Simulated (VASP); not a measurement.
ZrTaO4: relaxation of cell and atoms with PBE

Crystal: ZrTaO4.

```xyz
6
Lattice="2.6623 0.0000 0.0000 -1.3311 2.3056 0.0000 0.0000 0.0000 10.4880" Properties=species:S:1:pos:R:3 pbc="T T T"
Zr    0.0000    0.0000    5.2440
Ta    0.0000    0.0000    0.0000
O     1.3311    0.7685    1.2678
O     0.0000    1.5371    3.9185
O     0.0000    1.5371    6.5696
O     1.3311    0.7685    9.2203
```

The cell was built by a generator and needn't be a form met in nature.

- Program: VASP 6.6.1
- Task: relaxation of cell and atoms
- Functional: PBE
- Potentials or basis: VASP PAW PBE potentials, release 64 (Zr_sv, Ta_pv, O)
- Cutoff: 520 eV
- k mesh: 6 × 6 × 2
- Occupations: gaussian, width 0.15 eV
- Spin: no spin polarisation
- Further INCAR settings: PREC = Normal; ALGO = Fast; EDIFF = 0.0001; IBRION = 2; EDIFFG = -0.08; NSW = 24; ISIF = 3

```
Relaxed volume                         : 14.07 Å³/atom
Relaxed cell                           : a = 3.046 Å, b = 3.046 Å, c = 10.506 Å, α = 90.00°, β = 90.00°, γ = 120.00°
Space group after relaxing (to 0.05 Å) : P-6m2 (No. 187)
Energy gained by relaxing              : 886.8 meV/atom
Ionic steps                            : 21
Pressure after relaxing                : -0.5 GPa
Largest force after relaxing           : 0.050 eV/Å
Band gap on the k mesh                 : none (metal or under the smearing width)
```

Forces in eV/Å, atoms in the order of the input:
```
Zr   0.000  0.000  0.000
Ta   0.000  0.000  0.000
O    0.000  0.000  0.042
O    0.000  0.000  0.050
O    0.000  0.000 -0.050
O    0.000  0.000 -0.042
```

Stress tensor (GPa, compression positive):
```
-0.72  0.00  0.00
 0.00 -0.72  0.00
 0.00  0.00  0.07
```

The path:
| step | energy change (eV) | largest force (eV/Å) | pressure (GPa) | volume (Å³) |
| --- | --- | --- | --- | --- |
| 1 | 0.0000 | 0.7980 | 68.65 | 64.38 |
| 2 | 2.5231 | 3.3616 | -47.95 | 114.77 |
| 3 | -4.5009 | 3.0741 | -13.24 | 84.40 |
| 4 | -4.5503 | 2.9655 | -9.57 | 82.64 |
| 5 | -4.6808 | 2.6669 | 3.19 | 80.13 |
| 6 | -5.2726 | 0.5040 | -4.16 | 81.40 |
| 7 | -5.2744 | 0.3749 | -3.86 | 81.35 |
| 8 | -5.2609 | 0.2435 | 6.30 | 78.36 |
| 9 | -5.2990 | 0.1133 | 0.53 | 80.00 |
| 10 | -5.2990 | 0.1214 | 0.43 | 80.03 |
| 11 | -5.3016 | 0.1084 | 0.49 | 80.26 |
| 12 | -5.3068 | 0.2422 | 0.14 | 80.94 |
| 13 | -5.3061 | 0.5252 | -0.34 | 82.30 |
| 14 | -5.3083 | 0.3572 | -0.06 | 81.52 |
| 15 | -5.3098 | 0.3393 | 0.15 | 81.63 |
| 16 | -5.3134 | 0.2496 | 0.38 | 81.97 |
| 17 | -5.3177 | 0.1582 | 0.76 | 82.64 |
| 18 | -5.3141 | 0.3283 | 1.63 | 83.98 |
| 19 | -5.3182 | 0.2129 | 1.05 | 83.06 |
| 20 | -5.3205 | 0.0917 | 0.43 | 83.64 |
| 21 | -5.3207 | 0.0496 | -0.46 | 84.41 |

Final structure:
```yaml
crystal:
  lattice:
    - [3.04584, 0.00000, 0.00000]
    - [-1.52292, 2.63777, 0.00000]
    - [0.00000, 0.00000, 10.50617]
  atoms:
    - { symbol: Zr, position: [0.00000, 0.00000, 0.50000] }
    - { symbol: Ta, position: [0.00000, 0.00000, 0.00000] }
    - { symbol: O, position: [0.66667, 0.33333, 0.11097] }
    - { symbol: O, position: [0.33333, 0.66667, 0.38722] }
    - { symbol: O, position: [0.33333, 0.66667, 0.61278] }
    - { symbol: O, position: [0.66667, 0.33333, 0.88903] }
```

Levels at points of the mesh, in eV from the Fermi level:
```tsv
k point	band 20	band 21	band 22	band 23	band 24	band 25	band 26	band 27
(0.00, 0.00, 0.00)	-3.38	-3.38	-2.53	-1.50	1.71	2.25	2.98	3.74
(0.50, 0.00, 0.00)	-3.44	-2.93	-2.16	-1.73	0.16	0.83	3.78	4.56
(0.00, 0.00, 0.50)	-3.38	-3.38	-2.04	-1.99	1.87	2.15	2.97	3.74
(0.50, 0.00, 0.50)	-3.43	-2.93	-2.00	-1.89	0.16	0.84	3.78	4.54
```

Run time: 2.1 min on 1 thread of Intel(R) Xeon(R) Platinum 8559C (Emerald Rapids), with other jobs on the host, peak memory 0.16 GiB.

Caveat: the k mesh is coarse (spacing up to 0.45 Å⁻¹), so the values aren't converged; the volume moved by over 15 % at a fixed basis, so the end points are rough; an odd number of electrons without spin polarisation forces a metal; a magnetic or distorted state may lie lower. The run has no spin-orbit coupling, so splittings on Ta are missing.
